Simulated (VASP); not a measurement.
OSZICAR of a VASP run on YN (rock salt):

**OSZICAR**
```
       N       E                     dE             d eps       ncg     rms          rms(c)
DAV:   1     0.565287702729E+02    0.56529E+02   -0.86626E+03  1128   0.134E+03
DAV:   2    -0.183762303690E+02   -0.74905E+02   -0.68969E+02  1500   0.252E+02
DAV:   3    -0.217973003073E+02   -0.34211E+01   -0.33991E+01  1484   0.479E+01
DAV:   4    -0.219103859449E+02   -0.11309E+00   -0.11303E+00  1440   0.819E+00
DAV:   5    -0.219129420109E+02   -0.25561E-02   -0.25559E-02  1492   0.100E+00    0.322E+01
DAV:   6    -0.183894094710E+02    0.35235E+01   -0.17942E+01  1336   0.310E+01    0.330E+01
DAV:   7    -0.182397220488E+02    0.14969E+00   -0.13345E+00  1400   0.875E+00    0.244E+01
DAV:   8    -0.182340834709E+02    0.56386E-02   -0.28519E-01  1344   0.498E+00    0.880E+00
DAV:   9    -0.182204371235E+02    0.13646E-01   -0.56927E-02  1416   0.190E+00    0.717E-01
DAV:  10    -0.182205472376E+02   -0.11011E-03   -0.88071E-04  1360   0.303E-01    0.612E-01
DAV:  11    -0.182207135641E+02   -0.16633E-03   -0.91244E-04  1300   0.331E-01    0.851E-02
DAV:  12    -0.182207076542E+02    0.59099E-05   -0.81780E-05  1332   0.878E-02    0.134E-01
DAV:  13    -0.182207071646E+02    0.48961E-06   -0.35079E-06  1532   0.189E-02    0.372E-02
DAV:  14    -0.182207066914E+02    0.47320E-06   -0.79325E-07  1396   0.844E-03    0.150E-02
DAV:  15    -0.182207063204E+02    0.37098E-06   -0.41823E-07  1288   0.668E-03    0.499E-04
DAV:  16    -0.182207063015E+02    0.18925E-07   -0.72088E-09   616   0.970E-04
   1 F= -.18830938E+02 E0= -.18830938E+02  d E =0.000000E+00
```

Problem. Which electronic solver shows in the log?

Solution. It is blocked Davidson (ALGO = Normal, or the opening steps of other solvers). The INCAR had ALGO = Normal.

Problem. Can the final energy be trusted as converged?

Solution. Self-consistency was reached. It stopped with EDIFF = 1E-7, NELM = 100 (PBE GGA with D4 dispersion, plane waves, VASP's PBE PAW potentials (set 64)).

The compound is YN in the rock salt structure. It was relaxed first.
